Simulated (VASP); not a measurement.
Data:

```yaml
crystal:
  lattice:
    - [4.48175, 0.00000, 0.00000]
    - [0.00000, 4.48175, 0.00000]
    - [0.00000, 0.00000, 3.16434]
  atoms:
    - { symbol: Ir, position: [0.00000, 0.00000, 0.00000] }
    - { symbol: Ir, position: [0.50000, 0.50000, 0.50000] }
    - { symbol: O, position: [0.30857, 0.30857, 0.00000] }
    - { symbol: O, position: [0.80857, 0.19143, 0.50000] }
    - { symbol: O, position: [0.19143, 0.80857, 0.50000] }
    - { symbol: O, position: [0.69143, 0.69143, 0.00000] }
```

Calculation: SCAN meta-GGA, VASP's PBE PAW potentials (set 64) (plane waves; VASP). Run with 520 eV cut-off, 8×8×11 Γ-centred mesh, tetrahedra with Blöchl corrections, potentials Ir O.

The cores are frozen, which limits the accuracy of field gradients.

Q: Give the principal components of the electric field gradient (V/Å²) and the asymmetry η at each nucleus.

A: 
```
atom     Vxx    Vyy    Vzz     η
----  ------  -----  -----  ----
Ir1   -188.4  -23.2  211.6  0.78
Ir2   -188.4  -23.2  211.6  0.78
O3      55.3   39.6  -94.9  0.17
O4      55.3   39.6  -94.9  0.17
O5      55.3   39.6  -94.9  0.17
O6      55.3   39.6  -94.9  0.17
```

The compound is IrO2 in the rutile structure. It was relaxed first.
